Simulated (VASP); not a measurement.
All values below come from PBE GGA, VASP's PBE PAW potentials (set 64) (plane waves; VASP).

VASP ran on this input.

### INCAR
```
! general
SYSTEM   =  MnSb
PREC     =  Accurate
ENCUT    =  400   ! plane-wave cut-off (eV)
LREAL    =  .FALSE.   ! projection in real space or not
LASPH    =  .TRUE.

! electronic loop
EDIFF    =  1E-6   ! SCF stop (eV)
NELM     =  100   ! most electronic steps
ALGO     =  Normal   ! blocked Davidson
LMAXMIX  =  4

! smearing
ISMEAR   =  1   ! Methfessel-Paxton
SIGMA    =  0.1

! functional
GGA      =  PE   ! PBE

! spin
ISPIN    =  1

! ions
ISIF     =  2   ! forces and stress, cell fixed

! output
LWAVE    =  .FALSE.
LCHARG   =  .FALSE.
LORBIT   =  10
```

### POSCAR
```
MnSb
1
    2.0604710000    -3.6100190000     0.0000000000
    2.0604710000     3.6100190000     0.0000000000
    0.0000000000     0.0000000000     5.9004630000
Mn Sb
2 2
Direct
  0.0000000000   0.0000000000   0.5000000000
  0.0000000000   0.0000000000   0.0000000000
  0.3333330000   0.6666670000   0.2500000000
  0.6769530000   0.3436190000   0.7500000000
```

### KPOINTS
```
kpoints
0
G
 8 8 5
0 0 0
```

POTCAR, in this order: Mn_pv Sb (PBE.64 set). Program: vasp_std.

What VASP printed:

OUTCAR:
```
 ion  position               nearest neighbor table
   1  0.000  0.000  0.500-   4 2.77   3 2.81   3 2.81   3 2.82   4 2.82   4 2.84   2 2.95   2 2.95
  LATTYP: Found a base centered orthorhombic cell.
 ALAT       =     4.1209420000
 B/A-ratio  =     1.7520358209
 C/A-ratio  =     1.4318238403
 Subroutine PRICEL returns:
 Original cell was already a primitive cell.
 Subroutine GETGRP returns: Found  2 space group operations
The static configuration has the point symmetry C_1 .
 The point group associated with its full space group is C_1h.
The dynamic configuration has the point symmetry C_1 .
 Subroutine INISYM returns: Found  2 space group operations
 Subroutine IBZKPT returns following result:
 Found    102 irreducible k-points:

 Following reciprocal coordinates:
            Coordinates               Weight
  0.000000  0.000000  0.000000      1.000000
  0.125000  0.000000  0.000000      2.000000
  0.000000  0.125000  0.000000      2.000000
  0.250000  0.000000  0.000000      2.000000
  0.000000  0.250000  0.000000      2.000000
  0.375000  0.000000  0.000000      2.000000
  0.000000  0.375000  0.000000      2.000000
  0.500000  0.000000  0.000000      1.000000
  0.000000  0.500000  0.000000      1.000000
  0.125000  0.125000  0.000000      2.000000
  0.250000  0.125000  0.000000      2.000000
  0.125000  0.250000  0.000000      2.000000
  0.375000  0.125000  0.000000      2.000000
  0.125000  0.375000  0.000000      2.000000
  0.500000  0.125000  0.000000      2.000000
  0.125000  0.500000  0.000000      2.000000
 -0.375000  0.125000  0.000000      2.000000
  0.125000 -0.375000  0.000000      2.000000
 -0.250000  0.125000  0.000000      2.000000
  0.125000 -0.250000  0.000000      2.000000
 -0.125000  0.125000  0.000000      2.000000
  0.250000  0.250000  0.000000      2.000000
  0.375000  0.250000  0.000000      2.000000
  0.250000  0.375000  0.000000      2.000000
  0.500000  0.250000  0.000000      2.000000
  0.250000  0.500000  0.000000      2.000000
 -0.375000  0.250000  0.000000      2.000000
  0.250000 -0.375000  0.000000      2.000000
 -0.250000  0.250000  0.000000      2.000000
  0.375000  0.375000  0.000000      2.000000
  0.500000  0.375000  0.000000      2.000000
  0.375000  0.500000  0.000000      2.000000
 -0.375000  0.375000  0.000000      2.000000
  0.500000  0.500000  0.000000      1.000000
  0.000000  0.000000  0.200000      2.000000
  0.125000  0.000000  0.200000      4.000000
  0.000000  0.125000 -0.200000      4.000000
  0.250000  0.000000  0.200000      4.000000
  0.000000  0.250000 -0.200000      4.000000
  0.375000  0.000000  0.200000      4.000000
   k-points           NKPTS =    102   k-points in BZ     NKDIM =    102   number of bands    NBANDS=     22
   number of dos      NEDOS =    301   number of ions     NIONS =      4
   total plane-waves  NPLWV =  31360
   dimension x,y,z NGX =    28 NGY =   28 NGZ =   40
   dimension x,y,z NGXF=    56 NGYF=   56 NGZF=   80
   ions per type =               2   2
   PREC   = accura    normal or accurate (medium, high low for compatibility)
   ISTART =      0    job   : 0-new  1-cont  2-samecut
   ICHARG =      2    charge: 1-file 2-atom 10-const
   ISPIN  =      1    spin polarized calculation?
   LNONCOLLINEAR =      F non collinear calculations
   LSORBIT =      F    spin-orbit coupling
   INIWAV =      1    electr: 0-lowe 1-rand  2-diag
   ENCUT  =  400.0 eV  29.40 Ry    5.42 a.u.   6.78  6.78  9.62*2*pi/ulx,y,z
   NELM   =    100;   NELMIN=  2; NELMDL= -5     # of ELM steps
   EDIFF  = 0.1E-05   stopping-criterion for ELM
   LREAL  =      F    real-space projection
...
```

File OSZICAR:
```
       N       E                     dE             d eps       ncg     rms          rms(c)
DAV:   1     0.256125264827E+03    0.25613E+03   -0.17292E+04  5440   0.135E+03
DAV:   2    -0.949837644227E+01   -0.26562E+03   -0.26107E+03  4590   0.380E+02
DAV:   3    -0.262930875261E+02   -0.16795E+02   -0.16391E+02  6128   0.946E+01
DAV:   4    -0.267974842120E+02   -0.50440E+00   -0.48274E+00  5220   0.149E+01
DAV:   5    -0.268129089405E+02   -0.15425E-01   -0.15388E-01  5694   0.287E+00    0.162E+01
DAV:   6    -0.348805541907E+02   -0.80676E+01   -0.12255E+02  5762   0.823E+01    0.366E+01
DAV:   7    -0.240339552490E+02    0.10847E+02   -0.85865E+01  5634   0.625E+01    0.656E+00
DAV:   8    -0.241013782241E+02   -0.67423E-01   -0.15356E+00  4896   0.653E+00    0.248E+00
DAV:   9    -0.240502205405E+02    0.51158E-01   -0.20803E-01  6018   0.352E+00    0.971E-01
DAV:  10    -0.240446861185E+02    0.55344E-02   -0.23638E-02  5038   0.109E+00    0.213E-01
DAV:  11    -0.240446986050E+02   -0.12487E-04   -0.18826E-03  6126   0.253E-01    0.138E-01
DAV:  12    -0.240447283457E+02   -0.29741E-04   -0.76781E-05  5372   0.774E-02    0.102E-01
DAV:  13    -0.240447383254E+02   -0.99797E-05   -0.20542E-05  5124   0.287E-02    0.536E-02
DAV:  14    -0.240447389319E+02   -0.60644E-06   -0.27941E-06  3966   0.123E-02
   1 F= -.24044739E+02 E0= -.24042280E+02  d E =-.737752E-02
```

OUTCAR:
```
------------------------ aborting loop because EDIFF is reached ----------------------------------------
  FORCE on cell =-STRESS in cart. coord.  units (eV):
  Direction    XX          YY          ZZ          XY          YZ          ZX
  --------------------------------------------------------------------------------------
  Total       -7.8283322     -8.2340767    -12.2752792      0.1149278      0.0000000      0.0000000
  in kB     -142.8853646   -150.2911500   -224.0525441      2.0977014      0.0000000      0.0000000
  external PRESSURE =    -172.4096862 kB  Pullay stress =       0.0000000 kB
  volume of cell :       87.78
      direct lattice vectors                 reciprocal lattice vectors
     2.060471000 -3.610019000  0.000000000     0.242662964 -0.138503426  0.000000000
     2.060471000  3.610019000  0.000000000     0.242662964  0.138503426  0.000000000
     0.000000000  0.000000000  5.900463000     0.000000000  0.000000000  0.169478226
 POSITION                                       TOTAL-FORCE (eV/Angst)
 -----------------------------------------------------------------------------------
      0.00000      0.00000      2.95023         0.054574      0.004039     -0.004685
      0.00000      0.00000      0.00000         0.054574      0.004039      0.004685
      2.06047      1.20334      1.47512         0.033225      0.030599      0.000000
      2.10286     -1.20334      4.42535        -0.142372     -0.038677      0.000000
 -----------------------------------------------------------------------------------
    total drift:                                0.000036      0.000059      0.000000
  FREE ENERGIE OF THE ION-ELECTRON SYSTEM (eV)
  ---------------------------------------------------
  free  energy   TOTEN  =       -24.0447389319 eV

  energy  without entropy=      -24.0373614138  energy(sigma->0) =      -24.04227976

 total charge

# of ion       s       p       d       tot
------------------------------------------
    1        0.254   6.171   5.129  11.554
    2        0.254   6.171   5.129  11.554
    3        1.124   1.195   0.048   2.367
    4        1.124   1.196   0.048   2.368
--------------------------------------------------
tot          2.756  14.732  10.354  27.842
```
(Selected blocks of OUTCAR.)

OUTCAR:
```
 val. band max:        6.9272201605   @ k =   0.5000   0.3750   0.4000

 cond. band min:       6.9295318211   @ k =   0.3750   0.5000  -0.4000


 Fermi energy:         6.9278012583

 k-point     1 :       0.0000    0.0000    0.0000
  band No.  band energies     occupation
      1     -40.8181      2.00000
      2     -40.7504      2.00000
      3     -40.5765      2.00000
      4     -40.5728      2.00000
      5     -40.5695      2.00000
      6     -40.5660      2.00000
      7      -4.0895      2.00000
      8      -1.4353      2.00000
      9       2.0604      2.00000
     10       4.5143      2.00000
     11       4.5468      2.00000
     12       5.4371      2.00000
     13       6.0727      2.00000
     14       6.1018      2.00000
     15       6.4771      2.00000
     16       6.4912      2.00000
     17       7.0882     -0.04580
     18       7.0960     -0.03867
     19       7.8589     -0.00000
     20       8.0042     -0.00000
     21       8.1463     -0.00000
     22       9.6351      0.00000

 k-point     2 :       0.1250    0.0000    0.0000
  band No.  band energies     occupation
      1     -40.8177      2.00000
      2     -40.7503      2.00000
      3     -40.5766      2.00000
      4     -40.5728      2.00000
      5     -40.5699      2.00000
      6     -40.5659      2.00000
      7      -3.9296      2.00000
      8      -1.4123      2.00000
      9       2.2530      2.00000
     10       4.4214      2.00000
     11       4.5397      2.00000
     12       5.2968      2.00000
     13       5.8347      2.00000
     14       5.9316      2.00000
     15       6.2668      2.00000
     16       6.5323      2.00000
     17       7.0697     -0.06211
     18       7.0895     -0.04453
     19       7.3070     -0.00000
     20       7.6909     -0.00000
     21       8.1006     -0.00000
     22       9.3653      0.00000

 k-point     3 :       0.0000    0.1250    0.0000
  band No.  band energies     occupation
      1     -40.8177      2.00000
...
```

Unless said otherwise, spin-orbit coupling is left out, though it shifts the bands of the heavy elements here.

The compound is MnSb in the NiAs type structure. The cell was not relaxed at this level, atoms are displaced from their ideal sites. The run is one of a series of settings (ISPIN = 1, the spin start removed against the base run), some of them coarse on purpose. The run is not spin-polarised, so no magnetic state was tried.
